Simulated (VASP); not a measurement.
OSZICAR of a VASP run on PtS (space group P4_2/mmc):

OSZICAR:
```
...
RMM:   5    -0.250311341980E+01   -0.25193E-01   -0.62792E-03  9258   0.503E-01    0.430E-02
RMM:   6    -0.250454620480E+01   -0.14328E-02   -0.51548E-04  9434   0.116E-01    0.221E-02
RMM:   7    -0.250497606126E+01   -0.42986E-03   -0.36185E-05  9553   0.327E-02    0.131E-02
RMM:   8    -0.250547880390E+01   -0.50274E-03   -0.20715E-05  9432   0.244E-02    0.476E-03
RMM:   9    -0.250563438532E+01   -0.15558E-03   -0.62003E-06  9540   0.859E-03    0.118E-03
RMM:  10    -0.250564605991E+01   -0.11675E-04    0.40821E-07  9849   0.247E-03    0.313E-04
RMM:  11    -0.250565766758E+01   -0.11608E-04   -0.31667E-06  9694   0.775E-04    0.901E-05
RMM:  12    -0.250565990295E+01   -0.22354E-05   -0.19045E-06  9419   0.295E-04    0.285E-05
RMM:  13    -0.250565933251E+01    0.57043E-06   -0.19912E-07  5584   0.148E-04    0.768E-06
 Linear response to external field, progress :
  Direction:   3
       N       E                     dE             d eps       ncg     rms          rms(c)
RMM:   1    -0.368027654193E+01   -0.36803E+01   -0.24743E+01  6601   0.762E+00
RMM:   2    -0.379508902190E+01   -0.11481E+00   -0.16908E-01  5405   0.155E+00    0.289E+00
RMM:   3    -0.371588522425E+01    0.79204E-01   -0.13120E-01  5360   0.195E+00    0.162E+00
RMM:   4    -0.376424369674E+01   -0.48358E-01   -0.95052E-02  5373   0.167E+00    0.311E-01
RMM:   5    -0.377972839417E+01   -0.15485E-01   -0.44831E-03  5451   0.433E-01    0.347E-02
RMM:   6    -0.378117144751E+01   -0.14431E-02   -0.10705E-04  5610   0.608E-02    0.127E-02
RMM:   7    -0.378123146739E+01   -0.60020E-04   -0.68707E-06  5498   0.144E-02    0.450E-03
RMM:   8    -0.378131577728E+01   -0.84310E-04    0.37384E-06  5676   0.585E-03    0.725E-04
RMM:   9    -0.378133922440E+01   -0.23447E-04    0.22041E-05  5699   0.145E-03    0.379E-04
RMM:  10    -0.378135315313E+01   -0.13929E-04    0.29227E-06  5735   0.544E-04    0.165E-04
RMM:  11    -0.378135365302E+01   -0.49988E-06    0.14314E-06  4765   0.286E-04    0.240E-05
RMM:  12    -0.378135291767E+01    0.73535E-06    0.56081E-07  2472   0.134E-04    0.125E-05
RMM:  13    -0.378135322963E+01   -0.31197E-06   -0.12309E-08  1816   0.130E-04    0.185E-06
 Linear response DOF=           5
 Linear response progress:
  Degree of freedom:   1/  5
       N       E                     dE             d eps       ncg     rms          rms(c)
RMM:   1    -0.257852836434E+00   -0.25785E+00   -0.26501E-01 10300   0.329E+00
RMM:   2    -0.246663174825E+00    0.11190E-01   -0.89640E-03  8735   0.563E-01    0.227E-01
RMM:   3    -0.246855827037E+00   -0.19265E-03   -0.17452E-04  9271   0.837E-02    0.139E-01
RMM:   4    -0.247619414559E+00   -0.76359E-03   -0.16315E-04  9109   0.757E-02    0.991E-03
RMM:   5    -0.247573560835E+00    0.45854E-04   -0.35467E-06  9321   0.134E-02    0.535E-03
RMM:   6    -0.247552333997E+00    0.21227E-04   -0.23381E-06  9111   0.831E-03    0.101E-03
RMM:   7    -0.247552915666E+00   -0.58167E-06   -0.24583E-07  9009   0.300E-03    0.711E-04
RMM:   8    -0.247546410292E+00    0.65054E-05   -0.22347E-08  9412   0.885E-04    0.717E-05
RMM:   9    -0.247547008566E+00   -0.59827E-06   -0.11495E-08  9727   0.197E-04    0.550E-05
RMM:  10    -0.247546881084E+00    0.12748E-06   -0.10633E-08  9413   0.116E-04    0.107E-05
RMM:  11    -0.247546927053E+00   -0.45968E-07   -0.34140E-08  9994   0.420E-05    0.552E-06
RMM:  12    -0.247546965819E+00   -0.38767E-07   -0.20728E-09  9825   0.265E-05    0.230E-06
RMM:  13    -0.247546968144E+00   -0.23245E-08   -0.17963E-09  8713   0.216E-05    0.128E-06
 Linear response progress:
  Degree of freedom:   2/  5
       N       E                     dE             d eps       ncg     rms          rms(c)
RMM:   1    -0.263533094385E+00   -0.26353E+00   -0.29070E-01  9692   0.329E+00
RMM:   2    -0.257913063406E+00    0.56200E-02   -0.75342E-03  8699   0.501E-01    0.252E-01
RMM:   3    -0.256670665344E+00    0.12424E-02   -0.18808E-03  8546   0.228E-01    0.132E-01
RMM:   4    -0.256761508262E+00   -0.90843E-04   -0.13585E-03  9018   0.184E-01    0.367E-02
RMM:   5    -0.256802786611E+00   -0.41278E-04   -0.85183E-05  8816   0.507E-02    0.898E-03
RMM:   6    -0.256774302591E+00    0.28484E-04   -0.71910E-06  8870   0.150E-02    0.301E-03
RMM:   7    -0.256720367112E+00    0.53935E-04   -0.48329E-07  9429   0.373E-03    0.146E-03
RMM:   8    -0.256712159621E+00    0.82075E-05   -0.11384E-07  9005   0.170E-03    0.549E-04
RMM:   9    -0.256701770129E+00    0.10389E-04   -0.68073E-08  8970   0.135E-03    0.361E-04
RMM:  10    -0.256702558140E+00   -0.78801E-06   -0.44420E-09  8704   0.685E-04    0.437E-05
RMM:  11    -0.256702474844E+00    0.83296E-07   -0.20408E-07  9766   0.137E-04    0.189E-05
RMM:  12    -0.256702485219E+00   -0.10375E-07   -0.30740E-08  9607   0.607E-05    0.246E-06
RMM:  13    -0.256702476577E+00    0.86419E-08   -0.80781E-09  9853   0.287E-05    0.161E-06
 Linear response progress:
  Degree of freedom:   3/  5
       N       E                     dE             d eps       ncg     rms          rms(c)
RMM:   1    -0.279522533072E+00   -0.27952E+00   -0.27289E-01 10368   0.334E+00
RMM:   2    -0.267042875198E+00    0.12480E-01   -0.91891E-03  8675   0.603E-01    0.224E-01
RMM:   3    -0.267117587822E+00   -0.74713E-04   -0.30320E-04  9159   0.104E-01    0.130E-01
RMM:   4    -0.267522935928E+00   -0.40535E-03   -0.14820E-04  9153   0.696E-02    0.266E-02
RMM:   5    -0.267658133395E+00   -0.13520E-03   -0.55742E-06  9440   0.147E-02    0.705E-03
RMM:   6    -0.267662126602E+00   -0.39932E-05   -0.31335E-06  9047   0.955E-03    0.179E-03
RMM:   7    -0.267657074764E+00    0.50518E-05   -0.58822E-08  9455   0.194E-03    0.104E-03
RMM:   8    -0.267652054327E+00    0.50204E-05   -0.42596E-08  9511   0.725E-04    0.196E-04
RMM:   9    -0.267652039480E+00    0.14847E-07    0.97187E-09  9503   0.260E-04    0.660E-05
RMM:  10    -0.267652353308E+00   -0.31383E-06   -0.19024E-08  9829   0.948E-05    0.271E-05
RMM:  11    -0.267652167648E+00    0.18566E-06   -0.95070E-08  9749   0.536E-05    0.813E-06
RMM:  12    -0.267652203955E+00   -0.36306E-07   -0.30720E-08  9940   0.309E-05    0.160E-06
RMM:  13    -0.267652207844E+00   -0.38897E-08   -0.12626E-08  9610   0.218E-05    0.638E-07
 Linear response progress:
  Degree of freedom:   4/  5
       N       E                     dE             d eps       ncg     rms          rms(c)
RMM:   1    -0.105322308318E+00   -0.10532E+00    0.25255E-02 23054   0.209E+00
RMM:   2    -0.100640458120E+00    0.46819E-02   -0.39169E-03 14510   0.364E-01    0.207E-01
RMM:   3    -0.100477293634E+00    0.16316E-03   -0.16513E-04 15140   0.739E-02    0.119E-01
RMM:   4    -0.100447286469E+00    0.30007E-04   -0.65327E-05 15236   0.457E-02    0.144E-02
RMM:   5    -0.100450727657E+00   -0.34412E-05   -0.27785E-06 15393   0.104E-02    0.403E-03
RMM:   6    -0.100453538641E+00   -0.28110E-05   -0.19590E-07 15604   0.326E-03    0.112E-03
RMM:   7    -0.100455189479E+00   -0.16508E-05   -0.37555E-08 15577   0.112E-03    0.267E-04
RMM:   8    -0.100454639570E+00    0.54991E-06    0.35020E-08 15815   0.293E-04    0.112E-04
RMM:   9    -0.100454281681E+00    0.35789E-06   -0.12457E-08 15876   0.128E-04    0.416E-05
RMM:  10    -0.100454179695E+00    0.10199E-06   -0.23969E-08 16236   0.807E-05    0.111E-05
RMM:  11    -0.100454257155E+00   -0.77460E-07    0.23456E-08 16300   0.420E-05    0.419E-06
RMM:  12    -0.100454248322E+00    0.88326E-08    0.12271E-07 16375   0.306E-05    0.190E-06
RMM:  13    -0.100454242070E+00    0.62522E-08    0.10728E-07 14966   0.256E-05    0.704E-07
RMM:  14    -0.100454245217E+00   -0.31467E-08    0.10823E-07  8053   0.241E-05    0.147E-07
RMM:  15    -0.100454247011E+00   -0.17949E-08    0.11114E-07  7678   0.242E-05    0.401E-08
 Linear response progress:
  Degree of freedom:   5/  5
       N       E                     dE             d eps       ncg     rms          rms(c)
RMM:   1    -0.126893642541E+00   -0.12689E+00    0.58857E-02 14420   0.218E+00
RMM:   2    -0.121400386567E+00    0.54933E-02   -0.44861E-03  8978   0.406E-01    0.383E-01
RMM:   3    -0.121369751482E+00    0.30635E-04   -0.59290E-04  9180   0.124E-01    0.237E-01
RMM:   4    -0.121470171401E+00   -0.10042E-03   -0.31241E-04  9144   0.101E-01    0.813E-02
RMM:   5    -0.121518428485E+00   -0.48257E-04   -0.88898E-05  9056   0.517E-02    0.943E-03
RMM:   6    -0.121492089548E+00    0.26339E-04   -0.65692E-06  9458   0.117E-02    0.452E-03
RMM:   7    -0.121489461923E+00    0.26276E-05   -0.25929E-07  9539   0.346E-03    0.164E-03
RMM:   8    -0.121494672232E+00   -0.52103E-05   -0.13269E-07  9634   0.132E-03    0.315E-04
RMM:   9    -0.121494554736E+00    0.11750E-06   -0.11917E-07  9680   0.449E-04    0.146E-04
RMM:  10    -0.121494032347E+00    0.52239E-06   -0.99933E-08  9439   0.213E-04    0.417E-05
RMM:  11    -0.121494142462E+00   -0.11011E-06   -0.19537E-07 10004   0.777E-05    0.143E-05
RMM:  12    -0.121494270679E+00   -0.12822E-06   -0.11511E-08  9925   0.431E-05    0.540E-06
RMM:  13    -0.121494255936E+00    0.14742E-07    0.12697E-07 10341   0.251E-05    0.178E-06
RMM:  14    -0.121494246639E+00    0.92974E-08    0.33210E-08  9367   0.212E-05    0.628E-07
 Linear response finished
```

**Question.** Which electronic solver shows in the log?

**Answer.** It is RMM-DIIS, here solving the linear-response equations. These lines don't tell the ground state's solver: the INCAR had ALGO = Normal, which starts from blocked Davidson.

**Question.** Did the linear-response cycles converge, and are their energies the crystal's total energy?

**Answer.** They converged, each well short of the step limit, but the E column holds response energies, not the total energy. Convergence with the k-mesh can't be read from this log. The run had EDIFF = 1E-8, NELM = 100 (PBEsol GGA, plane waves, VASP's PBE PAW potentials (set 64)).

The structure comes from a computed database's PtS entry (P4_2/mmc). It was relaxed first.
